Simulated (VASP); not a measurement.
VN (rock salt) is relaxed at rising pressure, each step from the one before. Symmetry mostly holds the structure type, and other phases were not tried. The mesh follows the cell, and a change of mesh leaves a small step in the series.

Here is the system:

```xyz
2
Lattice="0.0000 2.0600 2.0600 2.0600 0.0000 2.0600 2.0600 2.0600 0.0000" Properties=species:S:1:pos:R:3 pbc="T T T"
V      0.0000     0.0000     0.0000
N      2.0600     2.0600     2.0600
```

Level of theory: PBE GGA, VASP's PBE PAW potentials (set 64) (plane waves; VASP). Run with 620 eV cut-off, 15×15×15 Γ-centred mesh, first-order Methfessel-Paxton smearing of 0.10 eV, potentials V_sv N.

```csv
P (GPa),V (Å³/atom),H − H(0) (eV/atom),space group,gap on the mesh (eV),k-mesh
0,8.74,0.000,Fm-3m,0.00,15×15×15
5,8.60,0.271,Fm-3m,0.00,15×15×15
10,___,___,Fm-3m,0.00,15×15×15
20,8.26,1.060,Fm-3m,0.00,15×15×15
30,___,___,Fm-3m,0.00,16×16×16
45,7.81,2.313,Fm-3m,0.00,16×16×16
```

Problem. Complete the blanks.

Solution. 
- 10, V (Å³/atom): 8.48
- 10, H − H(0) (eV/atom): 0.538
- 30, V (Å³/atom): 8.07
- 30, H − H(0) (eV/atom): 1.569

Pressures at which the relaxation failed are left out.

The compound is VN in the rock salt structure, which distorts at low temperature. The run is not spin-polarised, so no magnetic state was tried. VASP warned that the highest band is occupied, so more bands are needed.
